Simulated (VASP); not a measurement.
# Zr2S4N in VASP: a series of runs

The runs below take Zr2S4N through single point, with PBE.

Everything below comes from runs of VASP 6.6.1. Logs are shortened: lines on timing, memory, paths and dates and some standing lists are left out, and cuts for length are marked.

## 1. Starting point

The cell holds a slab with vacuum, 14 atoms: a = 7.360 Å, b = 7.360 Å, c = 13.900 Å, α = 90.00°, β = 90.00°, γ = 120.00°.

The cell was built by a generator and needn't be a form met in nature.

## 2. Single point, PBE

File INCAR:

```
SYSTEM = Zr2S4N
PREC = Accurate
ENCUT = 520
EDIFF = 1E-7
ISMEAR = -1
SIGMA = 0.05
LREAL = .FALSE.
LASPH = .TRUE.
NELM = 100
ALGO = Fast
ISIF = 2
LWAVE = .FALSE.
LCHARG = .TRUE.
GGA = PE
LELF = .TRUE.
LVHAR = .TRUE.
NBANDS = 66
```

File KPOINTS:

```
Automatic mesh
0
G
  2 2 1
  0 0 0
```

File POSCAR:

```
Zr2S4N
1.0
    7.3600000000      0.0000000000      0.0000000000
   -3.6800000000      6.3739470000      0.0000000000
    0.0000000000      0.0000000000     13.9000000000
Zr S N
4 8 2
Direct
   -0.0063410695     -0.0272201824      0.1517625899
    0.0174078163      0.5107667196      0.1631151079
    0.5072470892      0.0127550480      0.1603525180
    0.5159071555      0.5027653980      0.1601151079
    0.3379993718      0.1745857002      0.2594460432
    0.1800214475      0.3433037645      0.0603525180
    0.3477260225      0.6886313928      0.2653812950
    0.1557101041      0.8360125994      0.0431007194
    0.8399986351      0.1700516179      0.2521223022
    0.6644079217      0.3375930173      0.0512446043
    0.8458852242      0.6737269701      0.2716906475
    0.6654394617      0.8403897930      0.0545395683
    0.6078494725      0.7694761190      0.5446187050
    0.7624342518      0.8520152427      0.5032446043
```

Potentials or basis: VASP PAW PBE potentials, release 64 (Zr_sv, S, N).

Run with:

```
cat potpaw_PBE.64/Zr_sv/POTCAR potpaw_PBE.64/S/POTCAR potpaw_PBE.64/N/POTCAR > POTCAR
mpirun -np 1 vasp_std > vasp.out
```

OUTCAR:

```text
SYSTEM = Zr2S4N
   PREC = Accurate
   ENCUT = 520
   EDIFF = 1E-7
   ISMEAR = -1
   LREAL = .FALSE.
   LASPH = .TRUE.
   NELM = 100
   ISIF = 2
   GGA = PE

 ion  position               nearest neighbor table
   1  0.994  0.973  0.152-   8 2.43  12 2.50  11 2.53   9 2.64   5 2.67   6 2.68   4 3.49   2 3.49
                             3 3.64   3 3.74   4 3.87   2 3.88
   2  0.017  0.511  0.163-   9 2.50   7 2.54   6 2.54  11 2.61   8 2.67  10 2.74   1 3.49   3 3.65
                             4 3.66   4 3.70   3 3.71   1 3.88
   3  0.507  0.013  0.160-   9 2.48   5 2.52   7 2.53  10 2.57  12 2.57   8 2.77   4 3.58   1 3.64
                             2 3.65   2 3.71   1 3.74   4 3.79
   4  0.516  0.503  0.160-  10 2.51   5 2.51   6 2.55  12 2.61  11 2.61   7 2.69   1 3.49   3 3.58
                             2 3.66   2 3.70   3 3.79   1 3.87
   5  0.338  0.175  0.259-   4 2.51   3 2.52   1 2.67
   6  0.180  0.343  0.060-   2 2.54   4 2.55   1 2.68
   7  0.348  0.689  0.265-   3 2.53   2 2.54   4 2.69
   8  0.156  0.836  0.043-   1 2.43   2 2.67   3 2.77
   9  0.840  0.170  0.252-   3 2.48   2 2.50   1 2.64
  10  0.664  0.338  0.051-   4 2.51   3 2.57   2 2.74
  11  0.846  0.674  0.272-   1 2.53   2 2.61   4 2.61
  12  0.665  0.840  0.055-   1 2.50   3 2.57   4 2.61
  13  0.608  0.769  0.545-  14 1.14
  14  0.762  0.852  0.503-  13 1.14

  LATTYP: Found a hexagonal cell.
 ALAT       =     7.3600000000
 C/A-ratio  =     1.8885869565

  Lattice vectors:

 A1 = (   7.3600000000,   0.0000000000,   0.0000000000)
 A2 = (  -3.6800000000,   6.3739470000,   0.0000000000)
 A3 = (   0.0000000000,   0.0000000000,  13.9000000000)

Analysis of symmetry for initial positions (statically):
=====================================================================
 Subroutine PRICEL returns:
 Original cell was already a primitive cell.

 Routine SETGRP: Setting up the symmetry group for a
 hexagonal supercell.

 Subroutine GETGRP returns: Found  1 space group operations
 (whereof  1 operations were pure point group operations)
 out of a pool of 24 trial point group operations.

The static configuration has the point symmetry C_1 .

Analysis of symmetry for dynamics (positions and initial velocities):
=====================================================================
 Subroutine PRICEL returns:
 Original cell was already a primitive cell.

 Routine SETGRP: Setting up the symmetry group for a
 hexagonal supercell.

 Subroutine GETGRP returns: Found  1 space group operations
 (whereof  1 operations were pure point group operations)
 out of a pool of 24 trial point group operations.

The dynamic configuration has the point symmetry C_1 .

 Subroutine INISYM returns: Found  1 space group operations
 (whereof  1 operations are pure point group operations),
 and found     1 'primitive' translations

----------------------------------------------------------------------------------------

                                     Primitive cell

  volume of cell :     652.0803

  direct lattice vectors                    reciprocal lattice vectors
     7.360000000  0.000000000  0.000000000     0.135869565  0.078444330  0.000000000
    -3.680000000  6.373947000  0.000000000     0.000000000  0.156888659  0.000000000
     0.000000000  0.000000000 13.900000000     0.000000000  0.000000000  0.071942446

  length of vectors
     7.360000000  7.360000024 13.900000000     0.156888660  0.156888659  0.071942446

  position of ions in fractional coordinates (direct lattice)
     0.993658930  0.972779818  0.151762590
     0.017407816  0.510766720  0.163115108
     0.507247089  0.012755048  0.160352518
     0.515907156  0.502765398  0.160115108
     0.337999372  0.174585700  0.259446043
     0.180021448  0.343303764  0.060352518
     0.347726022  0.688631393  0.265381295
     0.155710104  0.836012599  0.043100719
     0.839998635  0.170051618  0.252122302
     0.664407922  0.337593017  0.051244604
     0.845885224  0.673726970  0.271690648
     0.665439462  0.840389793  0.054539568
     0.607849472  0.769476119  0.544618705
     0.762434252  0.852015243  0.503244604

  ion indices of the primitive-cell ions
   primitive index   ion index
                 1           1
                 2           2
                 3           3
                 4           4
                 5           5
                 6           6
                 7           7
                 8           8
                 9           9
                10          10
                11          11
                12          12
                13          13
                14          14

----------------------------------------------------------------------------------------

 KPOINTS: Automatic mesh

Automatic generation of k-mesh.
 Grid dimensions read from file:
 generate k-points for:    2    2    1

 Generating k-lattice:

  Cartesian coordinates                     Fractional coordinates (reciprocal lattice)
     0.067934783  0.039222165  0.000000000     0.500000000  0.000000000  0.000000000
     0.000000000  0.078444330  0.000000000     0.000000000  0.500000000  0.000000000
     0.000000000  0.000000000  0.071942446     0.000000000  0.000000000  1.000000000

  Length of vectors
     0.078444330  0.078444330  0.071942446

  Shift w.r.t. Gamma in fractional coordinates (k-lattice)
     0.000000000  0.000000000  0.000000000

 Subroutine IBZKPT returns following result:
 ===========================================

 Found      4 irreducible k-points:

 Following reciprocal coordinates:
            Coordinates               Weight
  0.000000  0.000000  0.000000      1.000000
  0.500000  0.000000  0.000000      1.000000
  0.000000  0.500000  0.000000      1.000000
  0.500000  0.500000  0.000000      1.000000
   k-points           NKPTS =      4   k-points in BZ     NKDIM =      4   number of bands    NBANDS=     66
   number of dos      NEDOS =    301   number of ions     NIONS =     14
   total plane-waves  NPLWV = 338688
   dimension x,y,z NGX =    56 NGY =   56 NGZ =  108
   dimension x,y,z NGXF=   112 NGYF=  112 NGZF=  216
   ions per type =               4   8   2
   NGX,Y,Z   is equivalent  to a cutoff of  12.65, 12.65, 12.92 a.u.
   NGXF,Y,Z  is equivalent  to a cutoff of  25.30, 25.30, 25.83 a.u.
 SYSTEM =  Zr2S4N
   PREC   = accura    normal or accurate (medium, high low for compatibility)
   ISTART =      0    job   : 0-new  1-cont  2-samecut
   ICHARG =      2    charge: 1-file 2-atom 10-const
   ISPIN  =      1    spin polarized calculation?
   LNONCOLLINEAR =      F non collinear calculations
   LSORBIT =      F    spin-orbit coupling
   LASPH  =      T    aspherical Exc in radial PAW
   ENCUT  =  520.0 eV  38.22 Ry    6.18 a.u.  13.68 13.68 25.84*2*pi/ulx,y,z
   NELM   =    100;   NELMIN=  2; NELMDL= -5     # of ELM steps
   EDIFF  = 0.1E-06   stopping-criterion for ELM
   LREAL  =      F    real-space projection
   EDIFFG = 0.1E-05   stopping-criterion for IOM
   NSW    =      0    number of steps for IOM
   IBRION =     -1    ionic relax: 0-MD 1-quasi-New 2-CG
   NFREE  =      0    steps in history (QN), initial steepest desc. (CG)
   ISIF   =      2    stress and relaxation
   ISYM   =      2    0-nonsym 1-usesym 2-fastsym
   POTIM  = 0.5000    time-step for ionic-motion
   TEBEG  =    0.0;   TEEND  =   0.0 temperature during run
   PSTRESS=    0.0 pullay stress
   NELECT =     106.0000    total number of electrons
   NUPDOWN=      -1.0000    fix difference up-down
   EMIN   =  10.00;   EMAX   =-10.00  energy-range for DOS
   EFERMI =   0.00;   METHOD = LEGACY
   ISMEAR =    -1;   SIGMA  =   0.05  broadening in eV -4-tet -1-fermi 0-gaus
   EFERMI_NEDOS =   21; number of points for ismear=-14 and -15
   IALGO  =     68    algorithm
   IMIX   =      4    mixing-type and parameters
     AMIX     =   0.40;   BMIX     =  1.00
     AMIX_MAG =   1.60;   BMIX_MAG =  1.00
  volume/ion in A,a.u.               =      46.58       314.32
  Fermi-wavevector in a.u.,A,eV,Ry     =   0.893463  1.688400 10.861199  0.798276
  Thomas-Fermi vector in A             =   2.015543
   LORBIT       =      0    0 simple, 1 ext, 2 COOP (PROOUT), +10 PAW based schemes
   GGA     = PE    functional components
   LHFCALC =     F    Hartree Fock is set to
   AEXX    =    0.0000 exact exchange contribution
   IVDW    =     0    specifies the selected vdW correction
   LEPSILON=     F    determine dielectric tensor
   LRPA    =     F    only Hartree local field effects (RPA)
 non-spin polarized calculation
 RMM-DIIS sequential band-by-band and
  energy-cutoff  :      520.00
  volume of cell :      652.08
 maximum number of plane-waves:     17553
 NGX is ok and might be reduce to    56
   NGX = 27   NGY = 27   NGZ = 51

 number of electron     105.9999999 magnetization

 Free energy of the ion-electron system (eV)
  ---------------------------------------------------
  ext. energy  EPLUGINS =         0.00000000
  ---------------------------------------------------
  free energy    TOTEN  =      -101.68862297 eV

  energy without entropy =     -101.68861867  energy(sigma->0) =     -101.68862082

 E-fermi :  -1.0364     XC(G=0):  -5.2446

 val. band max:       -1.6453489956   @ k =   0.0000   0.0000   0.0000
 cond. band min:      -0.4056752709   @ k =   0.0000   0.0000   0.0000
 fundamental gap:      1.2396737247
 Fermi energy:        -1.0364240672

 k-point     1 :       0.0000    0.0000    0.0000
  band No.  band energies     occupation
      1     -50.5861      2.00000
      2     -50.4922      2.00000
      3     -50.4687      2.00000
      4     -50.4008      2.00000
      5     -28.6950      2.00000
      6     -28.6867      2.00000
[... 261 lines left out ...]
     64       2.2976      0.00000
     65       2.3150      0.00000
 [bands above 65 left out]

------------------------ aborting loop because EDIFF is reached ----------------------------------------

  FORCE on cell =-STRESS in cart. coord.  units (eV):
  Direction    XX          YY          ZZ          XY          YZ          ZX
  --------------------------------------------------------------------------------------
  -------------------------------------------------------------------------------------
  Total       -0.5136488      1.0870024     -1.8238295     -1.9205581      0.4645031     -0.2800500
  in kB       -1.2620478      2.6707918     -4.4811941     -4.7188585      1.1412956     -0.6880897
  external PRESSURE =      -1.0241501 kB  Pullay stress =       0.0000000 kB

 VOLUME and BASIS-vectors are now :
 -----------------------------------------------------------------------------
  energy-cutoff  :      520.00
  volume of cell :      652.08
      direct lattice vectors                 reciprocal lattice vectors
     7.360000000  0.000000000  0.000000000     0.135869565  0.078444330  0.000000000
    -3.680000000  6.373947000  0.000000000     0.000000000  0.156888659  0.000000000
     0.000000000  0.000000000 13.900000000     0.000000000  0.000000000  0.071942446

 POSITION                                       TOTAL-FORCE (eV/Angst)
 -----------------------------------------------------------------------------------
      3.73350      6.20045      2.10950        -0.190288      1.241488      0.132714
     -1.75150      3.25560      2.26730         0.377391     -0.341535     -0.497373
      3.68640      0.08130      2.22890         0.105597      0.042310     -0.360195
      1.94690      3.20460      2.22560        -0.576684     -0.312965     -0.192057
      1.84520      1.11280      3.60630        -0.105361     -0.188419      0.310067
      0.06160      2.18820      0.83890        -0.193069      0.109041     -0.066204
      0.02510      4.38930      3.68880        -0.188977     -0.454451     -0.153895
     -1.93050      5.32870      0.59910         0.596468     -0.318011      0.481045
      5.55660      1.08390      3.50450        -0.067642      0.060334      0.698503
      3.64770      2.15180      0.71230         0.221891      0.266345      0.309338
      3.74640      4.29430      3.77650        -0.102561      0.095644     -0.521893
      1.80500      5.35660      0.75810         0.130220     -0.207832     -0.162756
      1.64210      4.90460      7.57020         2.789569      1.759526     -1.922825
      2.47610      5.43070      6.99510        -2.796553     -1.751475      1.945529
 -----------------------------------------------------------------------------------
    total drift:                                0.000529     -0.000981     -0.000750

  FREE ENERGIE OF THE ION-ELECTRON SYSTEM (eV)
  ---------------------------------------------------
  free  energy   TOTEN  =      -101.6886229659 eV

  energy  without entropy=     -101.6886186713  energy(sigma->0) =     -101.68862082
```

Run time: 14 min. Hardware: 1 thread of Intel Xeon Platinum 8259CL at 2.50GHz (Skylake/Cascade Lake), shared host; peak memory 0.76 GiB.

Results:

```yaml
Free_energy: -101.6886 eV
Largest_force: 3.831 eV/Å
Band_gap_on_the_k_mesh: 1.24 eV, direct
```

Forces on the atoms (eV/Å):
```
Zr  -0.190  1.241  0.133
Zr   0.377 -0.342 -0.497
Zr   0.106  0.042 -0.360
Zr  -0.577 -0.313 -0.192
S   -0.105 -0.188  0.310
S   -0.193  0.109 -0.066
S   -0.189 -0.454 -0.154
S    0.596 -0.318  0.481
S   -0.068  0.060  0.699
S    0.222  0.266  0.309
S   -0.103  0.096 -0.522
S    0.130 -0.208 -0.163
N    2.790  1.760 -1.923
N   -2.797 -1.751  1.946
```

Caveat: the k mesh is coarse (spacing up to 0.49 Å⁻¹), so the values aren't converged; the standard files for N, O and F lose accuracy on very short bonds.

## 3. Single point, PBE

File INCAR:

```
PREC = Accurate
ENCUT = 520
EDIFF = 1E-6
ISMEAR = -1
SIGMA = 0.05
LREAL = False
LASPH = True
NELM = 100
ALGO = Fast
ISIF = 2
LWAVE = False
LCHARG = False
GGA = PE
NBANDS = 66
```

File KPOINTS:

```
Automatic mesh
0
Gamma
  2 2 1
```

File POSCAR:

```
Zr2S4N
1.0
    7.3600000000      0.0000000000      0.0000000000
   -3.6800000000      6.3739470000      0.0000000000
    0.0000000000      0.0000000000     13.9000000000
Zr S N
4 8 2
Direct
   -0.0067148563     -0.0247884082      0.1500215827
    0.0245328222      0.5099352097      0.1627410072
    0.5103811113      0.0201915705      0.1596187050
    0.5126286757      0.4989530035      0.1597410072
    0.3343774374      0.1760918313      0.2642158273
    0.1834069550      0.3581454317      0.0642230216
    0.3354722961      0.6791239400      0.2645683453
    0.1653333879      0.8178135149      0.0404028777
    0.8400541309      0.1816300010      0.2590215827
    0.6742400628      0.3514149082      0.0560359712
    0.8468898344      0.6743231470      0.2706043165
    0.6567165439      0.8316667835      0.0500143885
    0.5991964189      0.7490178378      0.5464820144
    0.7295672394      0.8247323048      0.4967697842
```

Potentials or basis: VASP PAW PBE potentials, release 64 (Zr_sv, S, N).

Run with:

```
cat potpaw_PBE.64/Zr_sv/POTCAR potpaw_PBE.64/S/POTCAR potpaw_PBE.64/N/POTCAR > POTCAR
mpirun -np 1 vasp_std > vasp.out
```

Run time: 11 min. Hardware: 1 thread of Intel Xeon Platinum 8259CL at 2.50GHz (Skylake/Cascade Lake), shared host; peak memory 0.76 GiB.

It converged, with:

```yaml
Free_energy: -101.5207 eV
Largest_force: 5.043 eV/Å
Band_gap_on_the_k_mesh: 1.17 eV, direct
```

Forces on the atoms (eV/Å):
```
Zr  -0.014  0.459  0.007
Zr  -0.570  0.191  0.072
Zr   0.259 -0.373 -0.033
Zr  -0.375  0.320  0.562
S    0.070 -0.432 -0.372
S    0.348 -1.043 -1.067
S    0.420  0.410  0.199
S   -0.437  0.791  1.058
S    0.097 -0.877  0.024
S    0.133 -0.472 -0.285
S   -0.366  0.589 -0.729
S    0.448  0.425  0.528
N   -3.169 -2.250  3.215
N    3.156  2.261 -3.178
```

Levels at points of the mesh, in eV from the valence-band top:
| k point | band 50 | band 51 | band 52 | band 53 | band 54 | band 55 | band 56 | band 57 |
| --- | --- | --- | --- | --- | --- | --- | --- | --- |
| (0.00, 0.00, 0.00) | -0.85 | -0.77 | -0.11 | 0.00 | 1.17 | 1.23 | 1.32 | 1.84 |
| (0.50, 0.00, 0.00) | -0.81 | -0.70 | -0.42 | -0.39 | 1.46 | 1.57 | 2.07 | 2.33 |
| (0.00, 0.50, 0.00) | -0.81 | -0.70 | -0.56 | -0.34 | 1.35 | 1.74 | 2.09 | 2.17 |
| (0.50, 0.50, 0.00) | -0.87 | -0.68 | -0.53 | -0.33 | 1.50 | 1.71 | 2.07 | 2.25 |

Caveat: the k mesh is coarse (spacing up to 0.49 Å⁻¹), so the values aren't converged; the standard files for N, O and F lose accuracy on very short bonds.
